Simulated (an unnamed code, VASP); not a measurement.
## NbTe2 in VASP and in the unnamed code

```xyz
3
Lattice="3.6661 0.0000 0.0000 -1.8330 3.1749 0.0000 0.0000 0.0000 32.0000" Properties=species:S:1:pos:R:3 pbc="T T T"
Nb    0.0000    0.0000   16.0000
Te    0.0000    2.1166   17.8432
Te    1.8330    1.0583   14.1568
```

Change from the starting cell: biaxial strain +0.020, atoms relaxed.

Alike in both runs: functional PBE; dispersion D3(BJ); k mesh 15 × 15 × 1; occupations gaussian, width 0.1 eV; no spin polarisation.

The unnamed code relaxed the structure, and its values are those at the end. VASP's run is a single point on that final structure, the one shown.

|  | VASP | unnamed code |
| --- | --- | --- |
| version | VASP 6.6.1 | unnamed code |
| potentials or method | VASP PAW PBE potentials, release 64 (Nb_sv, Te) | scalar-relativistic, plane waves, PAW |
| plane-wave cutoff (eV) | 520 | 420 |
| valence electrons in the cell | 25 | 45 |

|  | VASP | unnamed code | unnamed code less VASP |
| --- | --- | --- | --- |
| gap on the k mesh at the Fermi level (eV) | none | none | - |
| rms of the force components (eV/Å) | 0.003 | 0.000 | -0.0028 |

A gap of «none» marks a metal or a gap that the smearing closes. The functional is the same, so the differences come from potentials, cutoffs and numerics. The two sets of potentials don't hold the same shells in valence. The unnamed code warned: «stress_scf_threshold_loose».

The runs have no spin-orbit coupling, so splittings on Te are missing.
